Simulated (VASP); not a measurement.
# Sr2ZnBi2 (Ibam) in VASP: single point with PBE

Aim: the single point of Sr2ZnBi2 with PBE.

Everything below comes from runs of VASP 6.6.1. Logs are shortened: lines on timing, memory, paths and dates and some standing lists are left out, and cuts for length are marked.

**1. The cell of the first run**

It takes space group Ibam (No. 72, orthorhombic). Conventional cell: a = 7.123 Å, b = 14.016 Å, c = 6.936 Å, α = 90.00°, β = 90.00°, γ = 90.00°. Sr (site symmetry m) has 2 Zn at 3.32 Å and 6 Bi at 3.51 to 3.61 Å and 7 Sr at 4.55 to 4.81 Å within 4.9 Å. Bi (site symmetry m) has 2 Zn at 2.80 Å and 6 Sr at 3.51 to 3.61 Å within 3.7 Å. Within 3.7 Å of Zn (site symmetry 222) lie 4 Bi at 2.80 Å and 4 Sr at 3.32 Å and 2 Zn at 3.47 Å.

**2. Single point, PBE**

File INCAR:

```
SYSTEM = Sr2ZnBi2
  PREC = Accurate
  ENCUT = 500
  EDIFF = 1E-6
  ISMEAR = -1
  SIGMA = 0.0353
  LREAL = .FALSE.
  LASPH = .TRUE.
  NELM = 120
  ALGO = Normal
  ISIF = 2
  LWAVE = .FALSE.
  LCHARG = .FALSE.
  GGA = PE
  NBANDS = 73
  GGA_COMPAT = .FALSE.
```

File KPOINTS:

```
Automatic mesh
0
G
  5 5 5
  0 0 0
```

File POSCAR:

```
Sr2ZnBi2
1.0
    0.0000000000      0.0000000000      6.9361230000
    7.0080380000     -3.5615020000      3.4680620000
    7.0080380000      3.5615020000     -3.4680620000
Sr Bi Zn
4 4 2
Direct
    0.2932700000      0.0708600000      0.6574000000
    0.7067300000      0.9291400000      0.3426000000
    0.2067300000      0.6574000000      0.0708600000
    0.7932700000      0.3426000000      0.9291400000
    0.2887100000      0.8250200000      0.4024400000
    0.7112900000      0.1749800000      0.5975600000
    0.2112900000      0.4024400000      0.8250200000
    0.7887100000      0.5975600000      0.1749800000
    0.2500000000      0.5000000000      0.5000000000
    0.7500000000      0.5000000000      0.5000000000
```

Potentials or basis: VASP PAW PBE potentials, release 64 (Sr_sv, Bi_d, Zn).

Started as:

```bash
cat potpaw_PBE.64/Sr_sv/POTCAR potpaw_PBE.64/Bi_d/POTCAR potpaw_PBE.64/Zn/POTCAR > POTCAR
mpirun -np 1 vasp_std > vasp.out
```

OUTCAR:

```text
SYSTEM = Sr2ZnBi2
   PREC = Accurate
   ENCUT = 500
   EDIFF = 1E-6
   ISMEAR = -1
   LREAL = .FALSE.
   LASPH = .TRUE.
   NELM = 120
   ISIF = 2
   GGA = PE

 ion  position               nearest neighbor table
   1  0.293  0.071  0.657-  10 3.32   9 3.32   5 3.51   6 3.53   6 3.53   8 3.54   7 3.55   8 3.61
                             3 4.55   3 4.55   2 4.76   2 4.76   4 4.79   4 4.79   2 4.81
   2  0.707  0.929  0.343-   9 3.32  10 3.32   6 3.51   5 3.53   5 3.53   7 3.54   8 3.55   7 3.61
                             4 4.55   4 4.55   1 4.76   1 4.76   3 4.79   3 4.79   1 4.81
   3  0.207  0.657  0.071-  10 3.32   9 3.32   7 3.51   8 3.53   8 3.53   6 3.54   5 3.55   6 3.61
                             1 4.55   1 4.55   4 4.76   4 4.76   2 4.79   2 4.79   4 4.81
   4  0.793  0.343  0.929-   9 3.32  10 3.32   8 3.51   7 3.53   7 3.53   5 3.54   6 3.55   5 3.61
                             2 4.55   2 4.55   3 4.76   3 4.76   1 4.79   1 4.79   3 4.81
   5  0.289  0.825  0.402-  10 2.80   9 2.80   1 3.51   2 3.53   2 3.53   4 3.54   3 3.55   4 3.61

   6  0.711  0.175  0.598-   9 2.80  10 2.80   2 3.51   1 3.53   1 3.53   3 3.54   4 3.55   3 3.61

   7  0.211  0.402  0.825-  10 2.80   9 2.80   3 3.51   4 3.53   4 3.53   2 3.54   1 3.55   2 3.61

   8  0.789  0.598  0.175-   9 2.80  10 2.80   4 3.51   3 3.53   3 3.53   1 3.54   2 3.55   1 3.61

   9  0.250  0.500  0.500-   6 2.80   8 2.80   7 2.80   5 2.80   4 3.32   2 3.32   3 3.32   1 3.32

  10  0.750  0.500  0.500-   5 2.80   7 2.80   6 2.80   8 2.80   1 3.32   3 3.32   4 3.32   2 3.32

  LATTYP: Found a body centered orthorhombic cell.
 ALAT       =     6.9361230000
 B/A-ratio  =     1.0269431497
 C/A-ratio  =     2.0207363681

  Lattice vectors:

 A1 = (  -7.0080380000,  -3.5615020000,   3.4680620000)
 A2 = (  -7.0080380000,   3.5615020000,  -3.4680620000)
 A3 = (   7.0080380000,  -3.5615020000,  -3.4680610000)

Analysis of symmetry for initial positions (statically):
=====================================================================
 Subroutine PRICEL returns:
 Original cell was already a primitive cell.

 Routine SETGRP: Setting up the symmetry group for a
 body centered orthorhombic supercell.

 Subroutine GETGRP returns: Found  8 space group operations
 (whereof  4 operations were pure point group operations)
 out of a pool of  8 trial point group operations.

The static configuration has the point symmetry C_2h.
 The point group associated with its full space group is D_2h.

Analysis of symmetry for dynamics (positions and initial velocities):
=====================================================================
 Subroutine PRICEL returns:
 Original cell was already a primitive cell.

 Routine SETGRP: Setting up the symmetry group for a
 body centered orthorhombic supercell.

 Subroutine GETGRP returns: Found  8 space group operations
 (whereof  4 operations were pure point group operations)
 out of a pool of  8 trial point group operations.

The dynamic configuration has the point symmetry C_2h.
 The point group associated with its full space group is D_2h.

 Subroutine INISYM returns: Found  8 space group operations
 (whereof  4 operations are pure point group operations),
 and found     1 'primitive' translations

----------------------------------------------------------------------------------------

                                     Primitive cell

  volume of cell :     346.2393

  direct lattice vectors                    reciprocal lattice vectors
     0.000000000  0.000000000  6.936123000     0.000000000  0.140390226  0.144172760
     7.008038000 -3.561502000  3.468062000     0.071346645 -0.140390206  0.000000000
     7.008038000  3.561502000 -3.468062000     0.071346645  0.140390206  0.000000000

  length of vectors
     6.936123000  8.592109586  8.592109586     0.201234193  0.157479376  0.157479376

  position of ions in fractional coordinates (direct lattice)
     0.293270000  0.070860000  0.657400000
     0.706730000  0.929140000  0.342600000
     0.206730000  0.657400000  0.070860000
     0.793270000  0.342600000  0.929140000
     0.288710000  0.825020000  0.402440000
     0.711290000  0.174980000  0.597560000
     0.211290000  0.402440000  0.825020000
     0.788710000  0.597560000  0.174980000
     0.250000000  0.500000000  0.500000000
     0.750000000  0.500000000  0.500000000

  ion indices of the primitive-cell ions
   primitive index   ion index
                 1           1
                 2           2
                 3           3
                 4           4
                 5           5
                 6           6
                 7           7
                 8           8
                 9           9
                10          10

----------------------------------------------------------------------------------------

 KPOINTS: Automatic mesh

Automatic generation of k-mesh.
 Grid dimensions read from file:
 generate k-points for:    5    5    5

 Generating k-lattice:

  Cartesian coordinates                     Fractional coordinates (reciprocal lattice)
     0.000000000  0.028078045  0.028834552     0.200000000  0.000000000  0.000000000
     0.014269329 -0.028078041  0.000000000     0.000000000  0.200000000  0.000000000
     0.014269329  0.028078041  0.000000000     0.000000000  0.000000000  0.200000000

  Length of vectors
     0.040246839  0.031495875  0.031495875

  Shift w.r.t. Gamma in fractional coordinates (k-lattice)
     0.000000000  0.000000000  0.000000000

 Subroutine IBZKPT returns following result:
 ===========================================

 Found     27 irreducible k-points:

 Following reciprocal coordinates:
            Coordinates               Weight
  0.000000  0.000000  0.000000      1.000000
  0.200000  0.000000  0.000000      4.000000
  0.400000 -0.000000  0.000000      4.000000
  0.000000  0.200000  0.000000      4.000000
  0.200000  0.200000  0.000000      4.000000
  0.400000  0.200000  0.000000      8.000000
[... 16 lines left out ...]
  0.400000 -0.200000  0.200000      4.000000
 -0.400000 -0.200000  0.200000      2.000000
 [... further k-points ...]
   k-points           NKPTS =     27   k-points in BZ     NKDIM =     27   number of bands    NBANDS=     73
   number of dos      NEDOS =    301   number of ions     NIONS =     10
   total plane-waves  NPLWV = 221184
   dimension x,y,z NGX =    54 NGY =   64 NGZ =   64
   dimension x,y,z NGXF=   108 NGYF=  128 NGZF=  128
   ions per type =               4   4   2
   NGX,Y,Z   is equivalent  to a cutoff of  12.94, 12.38, 12.38 a.u.
   NGXF,Y,Z  is equivalent  to a cutoff of  25.89, 24.77, 24.77 a.u.
 SYSTEM =  Sr2ZnBi2
   PREC   = accura    normal or accurate (medium, high low for compatibility)
   ISTART =      0    job   : 0-new  1-cont  2-samecut
   ICHARG =      2    charge: 1-file 2-atom 10-const
   ISPIN  =      1    spin polarized calculation?
   LNONCOLLINEAR =      F non collinear calculations
   LSORBIT =      F    spin-orbit coupling
   LASPH  =      T    aspherical Exc in radial PAW
   ENCUT  =  500.0 eV  36.75 Ry    6.06 a.u.  12.65 15.67 15.67*2*pi/ulx,y,z
   NELM   =    120;   NELMIN=  2; NELMDL= -5     # of ELM steps
   EDIFF  = 0.1E-05   stopping-criterion for ELM
   LREAL  =      F    real-space projection
   EDIFFG = 0.1E-04   stopping-criterion for IOM
   NSW    =      0    number of steps for IOM
   IBRION =     -1    ionic relax: 0-MD 1-quasi-New 2-CG
   NFREE  =      0    steps in history (QN), initial steepest desc. (CG)
   ISIF   =      2    stress and relaxation
   ISYM   =      2    0-nonsym 1-usesym 2-fastsym
   POTIM  = 0.5000    time-step for ionic-motion
   TEBEG  =    0.0;   TEEND  =   0.0 temperature during run
   PSTRESS=    0.0 pullay stress
   NELECT =     124.0000    total number of electrons
   NUPDOWN=      -1.0000    fix difference up-down
   EMIN   =  10.00;   EMAX   =-10.00  energy-range for DOS
   EFERMI =   0.00;   METHOD = LEGACY
   ISMEAR =    -1;   SIGMA  =   0.04  broadening in eV -4-tet -1-fermi 0-gaus
   EFERMI_NEDOS =   21; number of points for ismear=-14 and -15
   IALGO  =     38    algorithm
   IMIX   =      4    mixing-type and parameters
     AMIX     =   0.40;   BMIX     =  1.00
     AMIX_MAG =   1.60;   BMIX_MAG =  1.00
  volume/ion in A,a.u.               =      34.62       233.65
  Fermi-wavevector in a.u.,A,eV,Ry     =   1.162581  2.196960 18.389563  1.351595
  Thomas-Fermi vector in A             =   2.299141
   LORBIT       =      0    0 simple, 1 ext, 2 COOP (PROOUT), +10 PAW based schemes
   GGA     = PE    functional components
   LHFCALC =     F    Hartree Fock is set to
   AEXX    =    0.0000 exact exchange contribution
   IVDW    =     0    specifies the selected vdW correction
   LEPSILON=     F    determine dielectric tensor
   LRPA    =     F    only Hartree local field effects (RPA)
 non-spin polarized calculation
  energy-cutoff  :      500.00
  volume of cell :      346.24
 maximum number of plane-waves:      8821
 NGX is ok and might be reduce to    54
   NGX = 25   NGY = 31   NGZ = 31

 number of electron     124.0000026 magnetization

 Free energy of the ion-electron system (eV)
  ---------------------------------------------------
  ext. energy  EPLUGINS =         0.00000000
  ---------------------------------------------------
  free energy    TOTEN  =       -31.24016692 eV

  energy without entropy =      -31.23757281  energy(sigma->0) =      -31.23886986

 E-fermi :   3.8504     XC(G=0):  -8.8409

 val. band max:        3.8338055098   @ k =   0.0000   0.0000   0.0000
 cond. band min:       3.8851479936   @ k =   0.2000  -0.4000   0.4000
 fundamental gap:      0.0513424838
 Fermi energy:         3.8504059033

 k-point     1 :       0.0000    0.0000    0.0000
  band No.  band energies     occupation
      1     -32.2506      2.00000
      2     -32.2477      2.00000
      3     -32.2471      2.00000
      4     -32.2468      2.00000
      5     -18.2286      2.00000
      6     -18.2220      2.00000
[... 65 lines left out ...]
     72       6.5355      0.00000
     73       6.6078      0.00000
[... 1746 lines left out ...]
     72       6.8175      0.00000
     73       6.9188      0.00000

 [... further k-points ...]
[... 5 lines left out ...]
  --------------------------------------------------------------------------------------
  -------------------------------------------------------------------------------------
  Total        0.3932613      0.1020381      1.7017758      0.0000000     -0.0000000      0.0000000
  in kB        1.8197651      0.4721679      7.8747450      0.0000000     -0.0000001      0.0000000
  external PRESSURE =       3.3888927 kB  Pullay stress =       0.0000000 kB

 VOLUME and BASIS-vectors are now :
 -----------------------------------------------------------------------------
  energy-cutoff  :      500.00
  volume of cell :      346.24
      direct lattice vectors                 reciprocal lattice vectors
     0.000000000  0.000000000  6.936123000     0.000000000  0.140390226  0.144172760
     7.008038000 -3.561502000  3.468062000     0.071346645 -0.140390206  0.000000000
     7.008038000  3.561502000 -3.468062000     0.071346645  0.140390206  0.000000000

 POSITION                                       TOTAL-FORCE (eV/Angst)
 -----------------------------------------------------------------------------------
      5.10367      2.08896     -0.00000        -0.022715      0.045143     -0.000000
      8.91240     -2.08896      6.93612         0.022715     -0.045143      0.000000
      5.10367     -2.08896      3.46806        -0.022715     -0.045143      0.000000
      8.91240      2.08896      3.46806         0.022715      0.045143     -0.000000
      8.60209     -1.50502      3.46806         0.426881     -0.353852      0.000000
      5.41399      1.50502      3.46806        -0.426881      0.353852     -0.000000
      8.60209      1.50502     -0.00000         0.426881      0.353852     -0.000000
      5.41399     -1.50502      6.93612        -0.426881     -0.353852      0.000000
      7.00804      0.00000      1.73403        -0.000000      0.000000      0.000000
      7.00804      0.00000      5.20209         0.000000      0.000000      0.000000
 -----------------------------------------------------------------------------------
    total drift:                                0.000000     -0.000000      0.000000

  FREE ENERGIE OF THE ION-ELECTRON SYSTEM (eV)
  ---------------------------------------------------
  free  energy   TOTEN  =       -31.2401669152 eV

  energy  without entropy=      -31.2375728082  energy(sigma->0) =      -31.23886986
```

It took 35 min on 1 thread of Intel Xeon 8259CL, shared host; peak memory 0.86 GiB.

Results:

- Free energy: -31.2402 eV
- Pressure: 0.3 GPa
- Largest force: 0.554 eV/Å

Forces in eV/Å, atoms in the order of the input:
```
Sr  -0.023  0.045  0.000
Sr   0.023 -0.045  0.000
Sr  -0.023 -0.045  0.000
Sr   0.023  0.045  0.000
Bi   0.427 -0.354  0.000
Bi  -0.427  0.354  0.000
Bi   0.427  0.354  0.000
Bi  -0.427 -0.354  0.000
Zn   0.000  0.000  0.000
Zn   0.000  0.000  0.000
```

Caveat: spin-orbit coupling is left out, which moves the levels of the heavy elements.
